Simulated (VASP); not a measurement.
Method: PBE GGA, VASP's PBE PAW potentials (set 64) (plane waves; VASP).

A VASP calculation is set up with these files.

File POSCAR:
```
HfC
1
    0.0000000000     2.3387410000     2.3560370000
    2.3819600000     0.0000000000     2.3560370000
    2.3819600000     2.3387410000     0.0000000000
Hf C
1 1
Direct
  0.0000000000   0.0000000000   0.0000000000
  0.4909530000   0.5090470000   0.5090470000
```

### KPOINTS
```
kpoints
0
Gamma
 12 12 12
```

INCAR:
```
ALGO = Normal
EDIFF = 1E-6
ENCUT = 520
GGA = PE
ISIF = 2
ISMEAR = 1
LASPH = .TRUE.
LCHARG = .FALSE.
LMAXMIX = 6
LREAL = .FALSE.
LWAVE = .FALSE.
NELM = 100
PREC = Accurate
SIGMA = 0.1
SYSTEM = HfC
```

POTCAR, in this order: Hf_pv C (PBE.64 set). Program: vasp_std.

What VASP printed:

File OUTCAR:
```
 ion  position               nearest neighbor table
   1  0.000  0.000  0.000-   2 2.34   2 2.34   2 2.34   2 2.36   2 2.36   2 2.43
   2  0.491  0.509  0.509-   1 2.34   1 2.34   1 2.34   1 2.36   1 2.36   1 2.43
  LATTYP: Found a face centered orthorhombic cell.
 ALAT       =     4.6774820000
 B/A-ratio  =     1.0073954320
 C/A-ratio  =     1.0184796008
 Subroutine PRICEL returns:
 Original cell was already a primitive cell.
 Subroutine GETGRP returns: Found  4 space group operations
The static configuration has the point symmetry C_2v.
The dynamic configuration has the point symmetry C_2v.
 Subroutine INISYM returns: Found  4 space group operations
 Subroutine IBZKPT returns following result:
 Found    280 irreducible k-points:

 Following reciprocal coordinates:
            Coordinates               Weight
  0.000000  0.000000  0.000000      1.000000
  0.083333 -0.000000  0.000000      8.000000
  0.166667 -0.000000  0.000000      8.000000
  0.250000 -0.000000 -0.000000      8.000000
  0.333333 -0.000000  0.000000      8.000000
  0.416667 -0.000000  0.000000      8.000000
  0.500000 -0.000000 -0.000000      4.000000
  0.083333  0.083333  0.000000      2.000000
  0.166667  0.083333  0.000000      8.000000
  0.250000  0.083333  0.000000      8.000000
  0.333333  0.083333 -0.000000      8.000000
  0.416667  0.083333  0.000000      8.000000
  0.500000  0.083333  0.000000      8.000000
 -0.416667  0.083333  0.000000      8.000000
 -0.333333  0.083333  0.000000      8.000000
 -0.250000  0.083333  0.000000      8.000000
 -0.166667  0.083333  0.000000      8.000000
 -0.083333  0.083333  0.000000      4.000000
  0.166667  0.166667  0.000000      2.000000
  0.250000  0.166667  0.000000      8.000000
  0.333333  0.166667  0.000000      8.000000
  0.416667  0.166667 -0.000000      8.000000
  0.500000  0.166667  0.000000      8.000000
 -0.416667  0.166667  0.000000      8.000000
 -0.333333  0.166667  0.000000      8.000000
 -0.250000  0.166667  0.000000      8.000000
 -0.166667  0.166667  0.000000      4.000000
  0.250000  0.250000  0.000000      2.000000
  0.333333  0.250000  0.000000      8.000000
  0.416667  0.250000  0.000000      8.000000
  0.500000  0.250000 -0.000000      8.000000
 -0.416667  0.250000  0.000000      8.000000
 -0.333333  0.250000 -0.000000      8.000000
 -0.250000  0.250000  0.000000      4.000000
  0.333333  0.333333  0.000000      2.000000
  0.416667  0.333333 -0.000000      8.000000
  0.500000  0.333333  0.000000      8.000000
 -0.416667  0.333333  0.000000      8.000000
 -0.333333  0.333333  0.000000      4.000000
  0.416667  0.416667  0.000000      2.000000
   k-points           NKPTS =    280   k-points in BZ     NKDIM =    280   number of bands    NBANDS=     11
   number of dos      NEDOS =    301   number of ions     NIONS =      2
   total plane-waves  NPLWV =  21952
   dimension x,y,z NGX =    28 NGY =   28 NGZ =   28
   dimension x,y,z NGXF=    56 NGYF=   56 NGZF=   56
   ions per type =               1   1
   PREC   = accura    normal or accurate (medium, high low for compatibility)
   ISTART =      0    job   : 0-new  1-cont  2-samecut
   ICHARG =      2    charge: 1-file 2-atom 10-const
   ISPIN  =      1    spin polarized calculation?
   LNONCOLLINEAR =      F non collinear calculations
   LSORBIT =      F    spin-orbit coupling
   INIWAV =      1    electr: 0-lowe 1-rand  2-diag
   ENCUT  =  520.0 eV  38.22 Ry    6.18 a.u.   6.17  6.23  6.21*2*pi/ulx,y,z
   NELM   =    100;   NELMIN=  2; NELMDL= -5     # of ELM steps
   EDIFF  = 0.1E-05   stopping-criterion for ELM
   LREAL  =      F    real-space projection
...
```

### OSZICAR
```
       N       E                     dE             d eps       ncg     rms          rms(c)
DAV:   1     0.241531463950E+02    0.24153E+02   -0.78324E+03  6168   0.121E+03
DAV:   2    -0.224026345452E+02   -0.46556E+02   -0.44171E+02  8006   0.214E+02
DAV:   3    -0.242202429814E+02   -0.18176E+01   -0.17987E+01  7922   0.327E+01
DAV:   4    -0.242367090912E+02   -0.16466E-01   -0.16450E-01  7545   0.335E+00
DAV:   5    -0.242369277278E+02   -0.21864E-03   -0.21857E-03  8155   0.317E-01    0.529E+01
DAV:   6    -0.210950697993E+02    0.31419E+01   -0.21181E+01  7019   0.232E+01    0.385E+01
DAV:   7    -0.210153982329E+02    0.79672E-01   -0.74478E-01  7326   0.637E+00    0.244E+01
DAV:   8    -0.210090467236E+02    0.63515E-02   -0.87700E-02  7057   0.278E+00    0.645E+00
DAV:   9    -0.210002026024E+02    0.88441E-02   -0.42947E-02  7035   0.122E+00    0.183E+00
DAV:  10    -0.209999755572E+02    0.22705E-03   -0.10040E-03  7430   0.278E-01    0.447E-01
DAV:  11    -0.209999582175E+02    0.17340E-04   -0.29631E-04  7127   0.116E-01    0.515E-02
DAV:  12    -0.209999557118E+02    0.25057E-05   -0.12125E-05  7247   0.296E-02    0.759E-02
DAV:  13    -0.209999549010E+02    0.81072E-06   -0.50576E-07  3896   0.807E-03
   1 F= -.20999955E+02 E0= -.20999916E+02  d E =-.117989E-03
```

### OUTCAR
```
------------------------ aborting loop because EDIFF is reached ----------------------------------------
  FORCE on cell =-STRESS in cart. coord.  units (eV):
  Direction    XX          YY          ZZ          XY          YZ          ZX
  --------------------------------------------------------------------------------------
  Total       -2.0506998     -1.1435893     -1.5476288      0.0000000      0.0000000      0.0000000
  in kB     -125.1653116    -69.7994425    -94.4601655      0.0000000      0.0000000      0.0000000
  external PRESSURE =     -96.4749732 kB  Pullay stress =       0.0000000 kB
  volume of cell :       26.25
      direct lattice vectors                 reciprocal lattice vectors
     0.000000000  2.338741000  2.356037000    -0.209911166  0.213790240  0.212220776
     2.381960000  0.000000000  2.356037000     0.209911166 -0.213790240  0.212220776
     2.381960000  2.338741000  0.000000000     0.209911166  0.213790240 -0.212220776
 POSITION                                       TOTAL-FORCE (eV/Angst)
 -----------------------------------------------------------------------------------
      0.00000      0.00000      0.00000         0.223972      0.000000      0.000000
      2.42506      2.33874      2.35604        -0.223972      0.000000      0.000000
 -----------------------------------------------------------------------------------
    total drift:                               -0.000015     -0.000000      0.000000
  FREE ENERGIE OF THE ION-ELECTRON SYSTEM (eV)
  ---------------------------------------------------
  free  energy   TOTEN  =       -20.9999549010 eV

  energy  without entropy=      -20.9998369121  energy(sigma->0) =      -20.99991557
```
(Selected blocks of OUTCAR.)

The compound is HfC in the rock salt structure. The cell was not relaxed at this level, atoms are displaced from their ideal sites.
